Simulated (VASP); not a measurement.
The cell holds one SnO2 (rutile) (110) slab, with vacuum along c, ions free to move until forces fall under 0.03 eV/Å, no reconstruction beyond this cell, dipole correction on. Ionisation potential and electron affinity count from the cell's own band edges, surface states included.

Given:

```xyz
18
Lattice="3.2414 0.0000 0.0000 0.0000 6.8330 0.0000 0.0000 0.0000 25.5396" Properties=species:S:1:pos:R:3 pbc="T T T"
O      0.0000     3.4165     8.0180
O      0.0000     6.8330    11.4487
O      1.6207     5.5692     9.1626
O      1.6207     1.2638     9.1626
O      0.0000     3.4165    10.6781
O      0.0000     3.4165    14.8615
O      1.6207     2.0622    12.7698
O      1.6207     4.7708    12.7698
O      0.0000     6.8330    14.0909
O      1.6207     5.5692    16.3770
O      1.6207     1.2638    16.3770
O      0.0000     3.4165    17.5217
Sn     0.0000     6.8330     9.4235
Sn     1.6207     3.4165     9.2092
Sn     0.0000     3.4165    12.7698
Sn     1.6207     6.8330    12.7698
Sn     0.0000     6.8330    16.1161
Sn     1.6207     3.4165    16.3304
```

Method: PBE GGA, VASP's PBE PAW potentials (set 64) (plane waves; VASP). Run with 450 eV cut-off, 6×3×1 Γ-centred mesh, Gaussian smearing of 0.050 eV, potentials O Sn_d.

Slab and bulk use different k-meshes, so the surface energy is good to a few per cent at best.

Task: Predict its surface energy, ionisation potential, electron affinity.

Result: 
| Property | Value |
|---|---|
| surface energy | 64 meV/Å² |
| ionisation potential | 7.26 eV |
| electron affinity | 6.57 eV |

The cell is a thin slab with vacuum, built from SnO2 (rutile): (110) face.
